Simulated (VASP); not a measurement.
Data:

```
CELL_PARAMETERS angstrom
      0.00000     2.17000     2.17000
      2.17000     0.00000     2.17000
      2.17000     2.17000     0.00000
ATOMIC_POSITIONS crystal
  Be 0.25000 0.25000 0.25000
  Be 0.75000 0.75000 0.75000
  C  0.00000 0.00000 0.00000
```

Method: PBE GGA, VASP's PBE PAW potentials (set 64) (plane waves; VASP). Settings: 520 eV cut-off, 8×8×8 Γ-centred mesh, second-order Methfessel-Paxton smearing of 0.50 eV, potentials Be C.

Problem. Give the stress tensor in GPa (positive for a compressed cell).

Solution. 
```
-1.22   0.00   0.00
 0.00  -1.22   0.00
 0.00   0.00  -1.22
```
The pressure is its mean diagonal, -1.22 GPa.

The compound is Be2C in the antifluorite structure. The cell was not relaxed at this level. The run is one of a series of settings (ISMEAR = 2, SIGMA = 0.5 against the base run), some of them coarse on purpose.
